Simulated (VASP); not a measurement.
Computed with LDA (Ceperley-Alder, Perdew-Zunger), VASP's LDA PAW potentials (set 64) (plane waves; VASP).

A VASP calculation is set up with these files.

INCAR:
```
ALGO = Normal
EDIFF = 1E-7
ENCUT = 400
ICHARG = 11
ISMEAR = 0
LASPH = .TRUE.
LCHARG = .FALSE.
LMAXMIX = 6
LORBIT = 11
LREAL = .FALSE.
LWAVE = .FALSE.
NELM = 100
PREC = Accurate
SIGMA = 0.05
SYSTEM = HgS
```

POSCAR:
```
HgS
1
    0.0000000000     2.9142850806     2.9142850806
    2.9142850806     0.0000000000     2.9142850806
    2.9142850806     2.9142850806     0.0000000000
Hg S
1 1
Direct
  1.0000000000   0.0000000000   0.0000000000
  0.2500000000   0.2500000000   0.2500000000
```

File KPOINTS:
```
k-points along high-symmetry lines
15
Line-mode
Reciprocal
  0.000000   0.000000   0.000000 ! GAMMA
 -0.500000  -0.500000   0.000000 ! X

 -0.500000  -0.500000   0.000000 ! X
 -0.375000  -0.375000   0.250000 ! U

 -0.375000   0.000000   0.375000 ! K
  0.000000   0.000000   0.000000 ! GAMMA

  0.000000   0.000000   0.000000 ! GAMMA
  0.000000   0.000000   0.500000 ! L

  0.000000   0.000000   0.500000 ! L
 -0.500000  -0.250000   0.250000 ! W

 -0.500000  -0.250000   0.250000 ! W
 -0.500000  -0.500000   0.000000 ! X
```

POTCAR, in this order: Hg S (LDA.64 set). Program: vasp_std. Read from the step before: CHGCAR.

Output

**OUTCAR**
```
 ion  position               nearest neighbor table
   1  0.000  0.000  0.000-   2 2.52   2 2.52   2 2.52   2 2.52
   2  0.250  0.250  0.250-   1 2.52   1 2.52   1 2.52   1 2.52
  LATTYP: Found a face centered cubic cell.
 ALAT       =     5.8285701612
 Subroutine PRICEL returns:
 Original cell was already a primitive cell.
 Subroutine GETGRP returns: Found 24 space group operations
The static configuration has the point symmetry T_d .
The dynamic configuration has the point symmetry T_d .
 Subroutine INISYM returns: Found 24 space group operations
   k-points           NKPTS =     90   k-points in BZ     NKDIM =     90   number of bands    NBANDS=     13
   number of dos      NEDOS =    301   number of ions     NIONS =      2
   total plane-waves  NPLWV =  21952
   dimension x,y,z NGX =    28 NGY =   28 NGZ =   28
   dimension x,y,z NGXF=    56 NGYF=   56 NGZF=   56
   ions per type =               1   1
   PREC   = accura    normal or accurate (medium, high low for compatibility)
   ISTART =      0    job   : 0-new  1-cont  2-samecut
   ICHARG =     11    charge: 1-file 2-atom 10-const
   ISPIN  =      1    spin polarized calculation?
   LNONCOLLINEAR =      F non collinear calculations
   LSORBIT =      F    spin-orbit coupling
   INIWAV =      1    electr: 0-lowe 1-rand  2-diag
   ENCUT  =  400.0 eV  29.40 Ry    5.42 a.u.   6.72  6.72  6.72*2*pi/ulx,y,z
   NELM   =    100;   NELMIN=  2; NELMDL= -5     # of ELM steps
   EDIFF  = 0.1E-06   stopping-criterion for ELM
   LREAL  =      F    real-space projection
   NLSPLINE    = F    spline interpolate recip. space projectors
   LMAXMIX     =    6 max onsite mixed and CHGCAR
   VOSKOWN=      0    Vosko Wilk Nusair interpolation
   EDIFFG = 0.1E-05   stopping-criterion for IOM
   NSW    =      0    number of steps for IOM
   NBLOCK =      1;   KBLOCK =      1    inner block; outer block
   IBRION =     -1    ionic relax: 0-MD 1-quasi-New 2-CG
   NFREE  =      0    steps in history (QN), initial steepest desc. (CG)
   ISIF   =      2    stress and relaxation
   ISYM   =      2    0-nonsym 1-usesym 2-fastsym
   TEIN   =    0.0    initial temperature
   TEBEG  =    0.0;   TEEND  =   0.0 temperature during run
   SMASS  =  -3.00    Nose mass-parameter (am)
   PSTRESS=    0.0 pullay stress
   NELECT =      18.0000    total number of electrons
   EFERMI =   0.00;   METHOD = LEGACY
   ISMEAR =     0;   SIGMA  =   0.05  broadening in eV -4-tet -1-fermi 0-gaus
   IALGO  =     38    algorithm
   LDIAG  =      T    sub-space diagonalisation (order eigenvalues)
   IMIX   =      4    mixing-type and parameters
     AMIX     =   0.40;   BMIX     =  1.00
     AMIX_MAG =   1.60;   BMIX_MAG =  1.00
     AMIN     =   0.10
   GGA     = CA    functional components
   VOSKOWN =     0    Vosko Wilk Nusair interpolation
   LHFCALC =     F    Hartree Fock is set to
   LHFONE  =     F    Hartree Fock one center treatment
   AEXX    =    0.0000 exact exchange contribution
   IVDW    =     0    specifies the selected vdW correction
   LEPSILON=     F    determine dielectric tensor
   LRPA    =     F    only Hartree local field effects (RPA)
  energy-cutoff  :      400.00
  volume of cell :       49.50
      direct lattice vectors                 reciprocal lattice vectors
     0.000000000  2.914285081  2.914285081    -0.171568665  0.171568665  0.171568665
     2.914285081  0.000000000  2.914285081     0.171568665 -0.171568665  0.171568665
     2.914285081  2.914285081  0.000000000     0.171568665  0.171568665 -0.171568665
 k-point     1 :   0.0000 0.0000 0.0000  plane waves:     893
 k-point     2 :  -0.0357-0.0357 0.0000  plane waves:     901
 k-point     3 :  -0.0714-0.0714 0.0000  plane waves:     909
 k-point     4 :  -0.1071-0.1071 0.0000  plane waves:     901
 k-point     5 :  -0.1429-0.1429 0.0000  plane waves:     897
 k-point     6 :  -0.1786-0.1786 0.0000  plane waves:     897
 k-point     7 :  -0.2143-0.2143 0.0000  plane waves:     897
 k-point     8 :  -0.2500-0.2500 0.0000  plane waves:     902
 k-point     9 :  -0.2857-0.2857 0.0000  plane waves:     894
 k-point    10 :  -0.3214-0.3214 0.0000  plane waves:     894
...
```

OSZICAR:
```
       N       E                     dE             d eps       ncg     rms          rms(c)
DAV:   1     0.995777565106E+02    0.99578E+02   -0.78308E+03  2369   0.102E+03
DAV:   2    -0.136090838369E+01   -0.10094E+03   -0.96343E+02  2760   0.270E+02
DAV:   3    -0.512588908091E+01   -0.37650E+01   -0.37483E+01  2715   0.536E+01
DAV:   4    -0.515227871960E+01   -0.26390E-01   -0.26379E-01  2655   0.460E+00
DAV:   5    -0.515264781387E+01   -0.36909E-03   -0.36909E-03  2805   0.524E-01
DAV:   6    -0.515265515261E+01   -0.73387E-05   -0.73388E-05  2750   0.696E-02
DAV:   7    -0.515265532534E+01   -0.17273E-06   -0.17250E-06  2800   0.101E-02
DAV:   8    -0.515265532936E+01   -0.40225E-08   -0.41623E-08  1950   0.154E-03
   1 F= -.51526553E+01 E0= -.51510587E+01  d E =-.319324E-02
```

### OUTCAR
```
 val. band max:        2.0830632086   @ k =   0.0000   0.0000   0.0000

 cond. band min:       2.2076185202   @ k =   0.0000   0.0000   0.0357



 k-point     1 :       0.0000    0.0000    0.0000
  band No.  band energies     occupation
      1     -11.2750      2.00000
      2      -5.1628      2.00000
      3      -5.1628      2.00000
      4      -5.1628      2.00000
      5      -4.2246      2.00000
      6      -4.2246      2.00000
      7       1.4757      2.00000
      8       2.0831      1.47983
      9       2.0831      1.47983
     10       2.0831      1.47982
     11       7.9422      0.00000
     12       7.9422      0.00000
     13       7.9422      0.00000

 k-point     2 :      -0.0357   -0.0357    0.0000
  band No.  band energies     occupation
      1     -11.2659      2.00000
      2      -5.1646      2.00000
      3      -5.1567      2.00000
      4      -5.1567      2.00000
      5      -4.2278      2.00000
      6      -4.2225      2.00000
      7       1.2968      2.00000
      8       2.0461      1.90850
      9       2.0461      1.90850
     10       2.2710      0.00000
     11       7.8415      0.00000
     12       7.9831      0.00000
     13       7.9831      0.00000

 k-point     3 :      -0.0714   -0.0714    0.0000
  band No.  band energies     occupation
      1     -11.2389      2.00000
      2      -5.1692      2.00000
      3      -5.1383      2.00000
      4      -5.1383      2.00000
      5      -4.2369      2.00000
      6      -4.2165      2.00000
      7       0.9766      2.00000
      8       1.9392      2.00000
      9       1.9392      2.00000
     10       2.6167      0.00000
     11       7.5810      0.00000
     12       8.1030      0.00000
     13       8.1030      0.00000

 k-point     4 :      -0.1071   -0.1071    0.0000
  band No.  band energies     occupation
      1     -11.1952      2.00000
      2      -5.1751      2.00000
      3      -5.1081      2.00000
      4      -5.1081      2.00000
...
```

The density is held fixed in this step, so its total energy and stress have no physical meaning. Unless said otherwise, spin-orbit coupling is left out, though it shifts the bands of the heavy elements here.

The structure comes from a computed database's HgS entry (F-43m); how it stands against other phases isn't given here. It was relaxed first, which changed the volume by -5 %.
